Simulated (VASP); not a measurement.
# BiN (Pmc2_1) in VASP: single point with PBEsol

Aim: the single point of BiN with PBEsol.

Everything below comes from runs of VASP 6.6.1. Logs are shortened: lines on timing, memory, paths and dates and some standing lists are left out, and cuts for length are marked.

**1. The cell of the first run**

Symmetry: Pmc2_1, No. 26, orthorhombic system. The conventional cell has a = 3.874 Å, b = 3.874 Å, c = 10.956 Å, α = 90.00°, β = 90.00°, γ = 90.00°. Within 3.1 Å of Bi (site symmetry m) lie 4 N at 2.31 to 2.43 Å. Bi (site symmetry m) has 4 N at 2.36 to 2.39 Å within 3.1 Å. Within 3.1 Å of N (site symmetry m) lie 4 Bi at 2.36 to 2.39 Å. N (site symmetry m) has 4 Bi at 2.31 to 2.43 Å within 3.1 Å.

**2. Single point, PBEsol (mode frozen in, largest shift 0.14 Å)**

Input file INCAR:

```
ALGO = Normal ; EDIFF = 1E-6
ENCUT = 520 ; GGA = PS
ISIF = 2 ; ISMEAR = 1
LASPH = T ; LCHARG = T
LELF = T ; LREAL = F
LVHAR = T ; LWAVE = F
NBANDS = 50 ; NELM = 80
PREC = Accurate ; SIGMA = 0.15
```

Input file KPOINTS:

```
k-points
0
Gamma
  8 8 4
```

Input file POSCAR:

```
BiN
1.0
    0.0000000000     -2.7390331590     -2.7390331590
    0.0000000000      2.7390331590     -2.7390331590
   10.9561326360      0.0000000000      0.0000000000
Bi N
4 4
Direct
    0.5000000000      0.4831284774      0.2500000000
    0.5000000000      0.5168715226      0.7500000000
    0.0000000000     -0.0024263039      0.0000000000
    0.0000000000      0.0024263039      0.5000000000
    0.0000000000      0.5020536668      0.8750000000
    0.0000000000      0.4979463332      0.3750000000
    0.5000000000      0.0361422968      0.6250000000
    0.5000000000     -0.0361422968      0.1250000000
```

Potentials or basis: VASP PAW PBE potentials, release 64 (Bi_d, N).

Launch:

```console
> cat potpaw_PBE.64/Bi_d/POTCAR potpaw_PBE.64/N/POTCAR > POTCAR
> mpirun -np 1 vasp_std > vasp.out
```

OUTCAR:

```text
EDIFF = 1E-6
   ENCUT = 520
   GGA = PS
   ISIF = 2
   ISMEAR = 1
   LASPH = T
   LREAL = F
   NELM = 80
   PREC = Accurate

 ion  position               nearest neighbor table
   1  0.500  0.483  0.250-   8 2.31   6 2.37   6 2.37   8 2.43   4 3.84   4 3.84   3 3.85   3 3.85
                             3 3.90   3 3.90   4 3.91   4 3.91
   2  0.500  0.517  0.750-   7 2.31   5 2.37   5 2.37   7 2.43   3 3.84   3 3.84   4 3.85   4 3.85
                             4 3.90   4 3.90   3 3.91   3 3.91
   3  0.000  0.998  0.000-   5 2.36   8 2.38   8 2.38   5 2.39   2 3.84   2 3.84   1 3.85   1 3.85
                             1 3.90   1 3.90   2 3.91   2 3.91
   4  0.000  0.002  0.500-   6 2.36   7 2.38   7 2.38   6 2.39   1 3.84   1 3.84   2 3.85   2 3.85
                             2 3.90   2 3.90   1 3.91   1 3.91
   5  0.000  0.502  0.875-   3 2.36   2 2.37   2 2.37   3 2.39
   6  0.000  0.498  0.375-   4 2.36   1 2.37   1 2.37   4 2.39
   7  0.500  0.036  0.625-   2 2.31   4 2.38   4 2.38   2 2.43
   8  0.500  0.964  0.125-   1 2.31   3 2.38   3 2.38   1 2.43

  LATTYP: Found a simple tetragonal cell.
 ALAT       =     3.8735778412
 C/A-ratio  =     2.8284271247

  Lattice vectors:

 A1 = (   0.0000000000,  -2.7390331590,  -2.7390331590)
 A2 = (   0.0000000000,   2.7390331590,  -2.7390331590)
 A3 = (  10.9561326360,   0.0000000000,   0.0000000000)

Analysis of symmetry for initial positions (statically):
=====================================================================
 Subroutine PRICEL returns:
 Original cell was already a primitive cell.

 Routine SETGRP: Setting up the symmetry group for a
 simple tetragonal supercell.

 Subroutine GETGRP returns: Found  4 space group operations
 (whereof  2 operations were pure point group operations)
 out of a pool of 16 trial point group operations.

The static configuration has the point symmetry C_1h.
 The point group associated with its full space group is C_2v.

Analysis of symmetry for dynamics (positions and initial velocities):
=====================================================================
 Subroutine PRICEL returns:
 Original cell was already a primitive cell.

 Routine SETGRP: Setting up the symmetry group for a
 simple tetragonal supercell.

 Subroutine GETGRP returns: Found  4 space group operations
 (whereof  2 operations were pure point group operations)
 out of a pool of 16 trial point group operations.

The dynamic configuration has the point symmetry C_1h.
 The point group associated with its full space group is C_2v.

 Subroutine INISYM returns: Found  4 space group operations
 (whereof  2 operations are pure point group operations),
 and found     1 'primitive' translations

----------------------------------------------------------------------------------------

                                     Primitive cell

  volume of cell :     164.3924

  direct lattice vectors                    reciprocal lattice vectors
     0.000000000 -2.739033159 -2.739033159     0.000000000 -0.182546165 -0.182546165
     0.000000000  2.739033159 -2.739033159     0.000000000  0.182546165 -0.182546165
    10.956132636  0.000000000  0.000000000     0.091273083  0.000000000  0.000000000

  length of vectors
     3.873577841  3.873577841 10.956132636     0.258159263  0.258159263  0.091273083

  position of ions in fractional coordinates (direct lattice)
     0.500000000  0.483128477  0.250000000
     0.500000000  0.516871523  0.750000000
     0.000000000  0.997573696  0.000000000
     0.000000000  0.002426304  0.500000000
     0.000000000  0.502053667  0.875000000
     0.000000000  0.497946333  0.375000000
     0.500000000  0.036142297  0.625000000
     0.500000000  0.963857703  0.125000000

  ion indices of the primitive-cell ions
   primitive index   ion index
                 1           1
                 2           2
                 3           3
                 4           4
                 5           5
                 6           6
                 7           7
                 8           8

----------------------------------------------------------------------------------------

 KPOINTS: k-points

Automatic generation of k-mesh.
 Grid dimensions read from file:
 generate k-points for:    8    8    4

 Generating k-lattice:

  Cartesian coordinates                     Fractional coordinates (reciprocal lattice)
     0.000000000 -0.022818271 -0.022818271     0.125000000  0.000000000  0.000000000
     0.000000000  0.022818271 -0.022818271     0.000000000  0.125000000  0.000000000
     0.022818271  0.000000000  0.000000000     0.000000000  0.000000000  0.250000000

  Length of vectors
     0.032269908  0.032269908  0.022818271

  Shift w.r.t. Gamma in fractional coordinates (k-lattice)
     0.000000000  0.000000000  0.000000000

 Subroutine IBZKPT returns following result:
 ===========================================

 Found     75 irreducible k-points:

 Following reciprocal coordinates:
            Coordinates               Weight
  0.000000  0.000000  0.000000      1.000000
  0.125000  0.000000  0.000000      2.000000
  0.000000  0.125000  0.000000      2.000000
  0.250000  0.000000  0.000000      2.000000
  0.000000  0.250000  0.000000      2.000000
  0.375000  0.000000  0.000000      2.000000
[... 16 lines left out ...]
  0.500000  0.375000  0.000000      2.000000
 -0.375000  0.500000  0.000000      2.000000
 [... further k-points ...]
   k-points           NKPTS =     75   k-points in BZ     NKDIM =     75   number of bands    NBANDS=     50
   number of dos      NEDOS =    301   number of ions     NIONS =      8
   total plane-waves  NPLWV =  75600
   dimension x,y,z NGX =    30 NGY =   30 NGZ =   84
   dimension x,y,z NGXF=    60 NGYF=   60 NGZF=  168
   ions per type =               4   4
   NGX,Y,Z   is equivalent  to a cutoff of  12.88, 12.88, 12.75 a.u.
   NGXF,Y,Z  is equivalent  to a cutoff of  25.75, 25.75, 25.49 a.u.
 SYSTEM =  unknown system
   PREC   = accura    normal or accurate (medium, high low for compatibility)
   ISTART =      0    job   : 0-new  1-cont  2-samecut
   ICHARG =      2    charge: 1-file 2-atom 10-const
   ISPIN  =      1    spin polarized calculation?
   LNONCOLLINEAR =      F non collinear calculations
   LSORBIT =      F    spin-orbit coupling
   LASPH  =      T    aspherical Exc in radial PAW
   ENCUT  =  520.0 eV  38.22 Ry    6.18 a.u.   7.20  7.20 20.37*2*pi/ulx,y,z
   NELM   =     80;   NELMIN=  2; NELMDL= -5     # of ELM steps
   EDIFF  = 0.1E-05   stopping-criterion for ELM
   LREAL  =      F    real-space projection
   EDIFFG = 0.1E-04   stopping-criterion for IOM
   NSW    =      0    number of steps for IOM
   IBRION =     -1    ionic relax: 0-MD 1-quasi-New 2-CG
   NFREE  =      0    steps in history (QN), initial steepest desc. (CG)
   ISIF   =      2    stress and relaxation
   ISYM   =      2    0-nonsym 1-usesym 2-fastsym
   POTIM  = 0.5000    time-step for ionic-motion
   TEBEG  =    0.0;   TEEND  =   0.0 temperature during run
   PSTRESS=    0.0 pullay stress
   NELECT =      80.0000    total number of electrons
   NUPDOWN=      -1.0000    fix difference up-down
   EMIN   =  10.00;   EMAX   =-10.00  energy-range for DOS
   EFERMI =   0.00;   METHOD = LEGACY
   ISMEAR =     1;   SIGMA  =   0.15  broadening in eV -4-tet -1-fermi 0-gaus
   EFERMI_NEDOS =   21; number of points for ismear=-14 and -15
   IALGO  =     38    algorithm
   IMIX   =      4    mixing-type and parameters
     AMIX     =   0.40;   BMIX     =  1.00
     AMIX_MAG =   1.60;   BMIX_MAG =  1.00
  volume/ion in A,a.u.               =      20.55       138.67
  Fermi-wavevector in a.u.,A,eV,Ry     =   1.287689  2.433379 22.560393  1.658142
  Thomas-Fermi vector in A             =   2.419688
   LORBIT       =      0    0 simple, 1 ext, 2 COOP (PROOUT), +10 PAW based schemes
   GGA     = PS    functional components
   LHFCALC =     F    Hartree Fock is set to
   AEXX    =    0.0000 exact exchange contribution
   IVDW    =     0    specifies the selected vdW correction
   LEPSILON=     F    determine dielectric tensor
   LRPA    =     F    only Hartree local field effects (RPA)
 non-spin polarized calculation
 Methfessel and Paxton  Order N= 1 SIGMA  =   0.15
  energy-cutoff  :      520.00
  volume of cell :      164.39
 maximum number of plane-waves:      4460
 NGX is ok and might be reduce to    30
   NGX = 15   NGY = 15   NGZ = 41

 number of electron      79.9999954 magnetization

 Free energy of the ion-electron system (eV)
  ---------------------------------------------------
  ext. energy  EPLUGINS =         0.00000000
  ---------------------------------------------------
  free energy    TOTEN  =       -45.28187609 eV

  energy without entropy =      -45.28239927  energy(sigma->0) =      -45.28205048

 E-fermi :   6.5819     XC(G=0): -10.2370

 val. band max:        6.5816912929   @ k =   0.3750   0.3750   0.0000
 cond. band min:       6.5880863329   @ k =   0.1250   0.0000   0.0000
 fundamental gap:      0.0063950400
 Fermi energy:         6.5819495159

 k-point     1 :       0.0000    0.0000    0.0000
  band No.  band energies     occupation
      1     -16.4844      2.00000
      2     -16.4465      2.00000
      3     -16.4381      2.00000
      4     -16.4000      2.00000
      5     -16.3996      2.00000
      6     -16.3984      2.00000
[... 42 lines left out ...]
     49      10.9222      0.00000
     50      10.9940      0.00000

 k-point     2 :       0.1250    0.0000    0.0000
  band No.  band energies     occupation
      1     -16.4754      2.00000
      2     -16.4414      2.00000
      3     -16.4333      2.00000
      4     -16.4038      2.00000
      5     -16.3964      2.00000
      6     -16.3927      2.00000
[... 42 lines left out ...]
     49      10.8233      0.00000
     50      10.9104      0.00000

 k-point     3 :       0.0000    0.1250    0.0000
  band No.  band energies     occupation
      1     -16.4756      2.00000
      2     -16.4415      2.00000
      3     -16.4333      2.00000
      4     -16.4033      2.00000
      5     -16.3968      2.00000
      6     -16.3929      2.00000
[... 42 lines left out ...]
     49      10.8214      0.00000
     50      10.8429      0.00000

 k-point     4 :       0.2500    0.0000    0.0000
  band No.  band energies     occupation
      1     -16.4546      2.00000
      2     -16.4329      2.00000
      3     -16.4269      2.00000
      4     -16.4125      2.00000
      5     -16.3874      2.00000
      6     -16.3822      2.00000
[... 999 lines left out ...]
 k-point    23 :       0.5000    0.3750    0.0000
  band No.  band energies     occupation
      1     -16.4776      2.00000
      2     -16.4771      2.00000
      3     -16.4396      2.00000
      4     -16.4394      2.00000
      5     -16.3753      2.00000
      6     -16.3726      2.00000
[... 42 lines left out ...]
     49      11.7872      0.00000
     50      11.8309      0.00000

 k-point    24 :      -0.3750    0.5000    0.0000
  band No.  band energies     occupation
      1     -16.4779      2.00000
      2     -16.4768      2.00000
      3     -16.4402      2.00000
      4     -16.4386      2.00000
      5     -16.3760      2.00000
      6     -16.3726      2.00000
[... 42 lines left out ...]
     49      11.7616      0.00000
     50      11.8179      0.00000

 [... further k-points ...]

------------------------ aborting loop because EDIFF is reached ----------------------------------------

  FORCE on cell =-STRESS in cart. coord.  units (eV):
  Direction    XX          YY          ZZ          XY          YZ          ZX
  --------------------------------------------------------------------------------------
  -------------------------------------------------------------------------------------
  Total        0.1640042      0.1106705      0.1106705      0.0000000     -0.0902889      0.0000000
  in kB        1.5983935      1.0786000      1.0786000      0.0000000     -0.8799603      0.0000000
  external PRESSURE =       1.2518645 kB  Pullay stress =       0.0000000 kB

 VOLUME and BASIS-vectors are now :
 -----------------------------------------------------------------------------
  energy-cutoff  :      520.00
  volume of cell :      164.39
      direct lattice vectors                 reciprocal lattice vectors
     0.000000000 -2.739033159 -2.739033159     0.000000000 -0.182546165 -0.182546165
     0.000000000  2.739033159 -2.739033159     0.000000000  0.182546165 -0.182546165
    10.956132636  0.000000000  0.000000000     0.091273083  0.000000000  0.000000000

 POSITION                                       TOTAL-FORCE (eV/Angst)
 -----------------------------------------------------------------------------------
      2.73903     -0.04621     -2.69282         0.058516     -0.148857      0.148857
      8.21710      0.04621     -2.78524         0.058516      0.148857     -0.148857
      0.00000      2.73239     -2.73239         0.011141     -0.023910      0.023910
      5.47807      0.00665     -0.00665         0.011141      0.023910     -0.023910
      9.58662      1.37514     -1.37514         0.013106     -0.004208      0.004208
      4.10855      1.36389     -1.36389         0.013106      0.004208     -0.004208
      6.84758     -1.27052     -1.46851        -0.082763      0.021535     -0.021535
      1.36952      1.27052     -4.00955        -0.082763     -0.021535      0.021535
 -----------------------------------------------------------------------------------
    total drift:                                0.000020      0.000000     -0.000000

  FREE ENERGIE OF THE ION-ELECTRON SYSTEM (eV)
  ---------------------------------------------------
  free  energy   TOTEN  =       -45.2818760908 eV

  energy  without entropy=      -45.2823992664  energy(sigma->0) =      -45.28205048
```

Wall time 15 min (1 thread of Intel Xeon Platinum 8375C at 2.90GHz (Ice Lake), shared host); peak memory 0.54 GiB.

What came out:

- Free energy: -45.2819 eV
- Pressure: 0.1 GPa
- Largest force: 0.218 eV/Å
- Band gap on the k mesh: zero (band 40 reaches 6.91 eV, above the bottom of band 41 at 6.21 eV)

Forces in eV/Å, atoms in the order of the input:
```
Bi   0.059 -0.149  0.149
Bi   0.059  0.149 -0.149
Bi   0.011 -0.024  0.024
Bi   0.011  0.024 -0.024
N    0.013 -0.004  0.004
N    0.013  0.004 -0.004
N   -0.083  0.022 -0.022
N   -0.083 -0.022  0.022
```

Levels at points of the mesh, in eV from the Fermi level:
| k point | band 37 | band 38 | band 39 | band 40 | band 41 | band 42 | band 43 | band 44 |
| --- | --- | --- | --- | --- | --- | --- | --- | --- |
| (0.00, 0.00, 0.00) | -2.13 | -1.00 | -0.98 | -0.93 | -0.37 | 0.36 | 0.39 | 2.95 |
| (0.50, 0.00, 0.00) | -2.98 | -2.82 | -1.01 | -1.00 | 2.35 | 2.36 | 2.79 | 2.83 |
| (0.00, 0.50, 0.00) | -3.00 | -2.94 | -1.00 | -0.98 | 2.34 | 2.38 | 2.72 | 2.81 |
| (0.50, 0.50, 0.00) | -1.00 | -0.92 | -0.39 | -0.39 | 0.34 | 0.41 | 1.93 | 1.96 |
| (0.00, 0.00, 0.50) | -1.72 | -1.72 | -0.72 | -0.72 | -0.36 | -0.36 | 1.81 | 1.81 |
| (0.50, 0.00, 0.50) | -1.69 | -1.69 | -1.68 | -1.68 | 2.62 | 2.62 | 2.62 | 2.62 |
| (0.00, 0.50, 0.50) | -1.73 | -1.73 | -1.62 | -1.62 | 2.59 | 2.59 | 2.72 | 2.72 |
| (0.50, 0.50, 0.50) | -0.22 | -0.22 | -0.06 | -0.06 | 0.12 | 0.12 | 0.28 | 0.28 |

Caveat: the cell differs from its parent crystal (mode frozen in, largest shift 0.14 Å); the PAW data sets were made with another functional, which shifts forces and pressure a little; spin-orbit coupling is left out, which moves the levels of the heavy elements.
